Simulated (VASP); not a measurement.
Method: PBE GGA, VASP's PBE PAW potentials (set 64) (plane waves; VASP).

Input for VASP

File POSCAR:
```
InSb
1
    0.0000000000     3.1647560000     3.2109970000
    3.2761480000     0.0000000000     3.2109970000
    3.2761480000     3.1647560000     0.0000000000
In Sb
1 1
Direct
  0.0000000000   0.0000000000   0.0000000000
  0.2426470000   0.2573530000   0.2573530000
```

INCAR:
```
SYSTEM  =  InSb
PREC  =  Accurate; ENCUT  =  400; LREAL  =  .FALSE.
LASPH  =  .TRUE.
EDIFF  =  1E-6; NELM  =  100; ALGO  =  Normal
LMAXMIX  =  4
ISMEAR  =  0; SIGMA  =  0.05
GGA  =  PE
ISIF  =  2
LWAVE  =  .FALSE.; LCHARG  =  .FALSE.
```

**KPOINTS**
```
Automatic mesh
0
Gamma
7 7 7
0 0 0
```

POTCAR, in this order: In_d Sb (PBE.64 set). Program: vasp_std.

The resulting files:

**OSZICAR**
```
       N       E                     dE             d eps       ncg     rms          rms(c)
DAV:   1     0.104012575546E+03    0.10401E+03   -0.70318E+03  2605   0.114E+03
DAV:   2    -0.220528949683E+00   -0.10423E+03   -0.10181E+03  2775   0.286E+02
DAV:   3    -0.679298354688E+01   -0.65725E+01   -0.65485E+01  3370   0.811E+01
DAV:   4    -0.696121518354E+01   -0.16823E+00   -0.16818E+00  3122   0.156E+01
DAV:   5    -0.696947211132E+01   -0.82569E-02   -0.82567E-02  3798   0.276E+00    0.434E+00
DAV:   6    -0.686670399438E+01    0.10277E+00   -0.18272E-01  3430   0.756E+00    0.253E+00
DAV:   7    -0.685123120860E+01    0.15473E-01   -0.82515E-02  3437   0.316E+00    0.661E-01
DAV:   8    -0.685213790056E+01   -0.90669E-03   -0.85162E-03  3311   0.129E+00    0.292E-01
DAV:   9    -0.685275250061E+01   -0.61460E-03   -0.95022E-04  2860   0.303E-01    0.827E-02
DAV:  10    -0.685282599766E+01   -0.73497E-04   -0.62368E-05  3255   0.629E-02    0.375E-02
DAV:  11    -0.685286700101E+01   -0.41003E-04   -0.72571E-05  2730   0.670E-02    0.203E-02
DAV:  12    -0.685286795229E+01   -0.95127E-06   -0.10308E-06  2325   0.911E-03
   1 F= -.68528680E+01 E0= -.68528667E+01  d E =-.259263E-05
```

File OUTCAR:
```
------------------------ aborting loop because EDIFF is reached ----------------------------------------
  FORCE on cell =-STRESS in cart. coord.  units (eV):
  Direction    XX          YY          ZZ          XY          YZ          ZX
  --------------------------------------------------------------------------------------
  Total        1.5636253      1.9446303      1.8169212      0.0000000     -0.4556223      0.0000000
  in kB       37.6244047     46.7922578     43.7192832      0.0000000    -10.9633166      0.0000000
  external PRESSURE =      42.7119819 kB  Pullay stress =       0.0000000 kB
  volume of cell :       66.58
      direct lattice vectors                 reciprocal lattice vectors
     0.000000000  3.164756000  3.210997000    -0.152618258  0.157990063  0.155714876
     3.276148000  0.000000000  3.210997000     0.152618258 -0.157990063  0.155714876
     3.276148000  3.164756000  0.000000000     0.152618258  0.157990063 -0.155714876
  FREE ENERGIE OF THE ION-ELECTRON SYSTEM (eV)
  ---------------------------------------------------
  free  energy   TOTEN  =        -6.8528679523 eV

  energy  without entropy=       -6.8528653597  energy(sigma->0) =       -6.85286666
```
(Selected blocks of OUTCAR.)

The compound is InSb in the zinc blende structure. The cell was not relaxed at this level, atoms are displaced from their ideal sites.
